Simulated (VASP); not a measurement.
Computed with PBE GGA, VASP's PBE PAW potentials (set 64) (plane waves; VASP).

A VASP calculation is set up with these files.

### INCAR
```
SYSTEM = Ga31SnAs32
PREC = Normal
ENCUT = 400
EDIFF = 1E-5
NELM = 100
ALGO = Fast
LREAL = Auto
LASPH = .TRUE.
ISMEAR = 0
SIGMA = 0.05
GGA = PE
LMAXMIX = 4
LWAVE = .TRUE.
LCHARG = .FALSE.
NELMIN = 4
ISYM = 0
NELECT = 255.0
ISPIN = 2
NUPDOWN = 1
MAGMOM = 64*0.0156
LORBIT = 10
IBRION = 2
ISIF = 2
NSW = 60
EDIFFG = -0.03
```

### POSCAR
```
Ga31SnAs32
1
   11.5222104216     0.0000000000     0.0000000000
    0.0000000000    11.5222104216    -0.0000000000
   -0.0000000000    -0.0000000000    11.5222104216
Ga As Sn
31 32 1
Direct
  0.5000000000   0.0000000000   0.0000000000
  0.7500000000   0.2500000000   0.0000000000
  0.7500000000   0.0000000000   0.2500000000
  0.0000000000   0.0000000000   0.0000000000
  0.2500000000   0.2500000000   0.0000000000
  0.5000000000   0.5000000000   0.0000000000
  0.7500000000   0.7500000000   0.0000000000
  0.2500000000   0.0000000000   0.2500000000
  0.5000000000   0.2500000000   0.2500000000
  0.7500000000   0.5000000000   0.2500000000
  0.5000000000   0.0000000000   0.5000000000
  0.7500000000   0.2500000000   0.5000000000
  0.7500000000   0.0000000000   0.7500000000
  0.0000000000   0.5000000000   0.0000000000
  0.2500000000   0.7500000000   0.0000000000
  0.0000000000   0.2500000000   0.2500000000
  0.2500000000   0.5000000000   0.2500000000
  0.5000000000   0.7500000000   0.2500000000
  0.0000000000   0.0000000000   0.5000000000
  0.2500000000   0.2500000000   0.5000000000
  0.7500000000   0.7500000000   0.5000000000
  0.2500000000   0.0000000000   0.7500000000
  0.5000000000   0.2500000000   0.7500000000
  0.7500000000   0.5000000000   0.7500000000
  0.0000000000   0.7500000000   0.2500000000
  0.0000000000   0.5000000000   0.5000000000
  0.2500000000   0.7500000000   0.5000000000
  0.0000000000   0.2500000000   0.7500000000
  0.2500000000   0.5000000000   0.7500000000
  0.5000000000   0.7500000000   0.7500000000
  0.0000000000   0.7500000000   0.7500000000
  0.6250000000   0.1250000000   0.1250000000
  0.8750000000   0.3750000000   0.1250000000
  0.8750000000   0.1250000000   0.3750000000
  0.1250000000   0.1250000000   0.1250000000
  0.3750000000   0.3750000000   0.1250000000
  0.6250000000   0.6250000000   0.1250000000
  0.8750000000   0.8750000000   0.1250000000
  0.3750000000   0.1250000000   0.3750000000
  0.6254130000   0.3791350000   0.3785160000
  0.8750000000   0.6250000000   0.3750000000
  0.6250000000   0.1250000000   0.6250000000
  0.8750000000   0.3750000000   0.6250000000
  0.8750000000   0.1250000000   0.8750000000
  0.1250000000   0.6250000000   0.1250000000
  0.3750000000   0.8750000000   0.1250000000
  0.1250000000   0.3750000000   0.3750000000
  0.3759360000   0.6266890000   0.3753570000
  0.6250000000   0.8750000000   0.3750000000
  0.1250000000   0.1250000000   0.6250000000
  0.3760740000   0.3791450000   0.6264650000
  0.6228940000   0.6213760000   0.6265390000
  0.8750000000   0.8750000000   0.6250000000
  0.3750000000   0.1250000000   0.8750000000
  0.6250000000   0.3750000000   0.8750000000
  0.8750000000   0.6250000000   0.8750000000
  0.1250000000   0.8750000000   0.3750000000
  0.1250000000   0.6250000000   0.6250000000
  0.3750000000   0.8750000000   0.6250000000
  0.1250000000   0.3750000000   0.8750000000
  0.3750000000   0.6250000000   0.8750000000
  0.6250000000   0.8750000000   0.8750000000
  0.1250000000   0.8750000000   0.8750000000
  0.4995300000   0.4975620000   0.5034130000
```

**KPOINTS**
```
Automatic mesh
0
Gamma
1 1 1
0 0 0
```

POTCAR, in this order: Ga As Sn (PBE.64 set). Program: vasp_gam.

Question: What will the output report for the number of irreducible k-points (NKPTS), largest plane-wave count, FFT grid (NGX, NGY, NGZ)?

Answer: 
The number of irreducible k-points (NKPTS) is 1. The largest plane-wave count is 13913 and the FFT grid (NGX, NGY, NGZ) is 56 × 56 × 56.

The cell is a supercell with a defect, built from GaAs (zinc blende): Sn_Ga, charge +2.
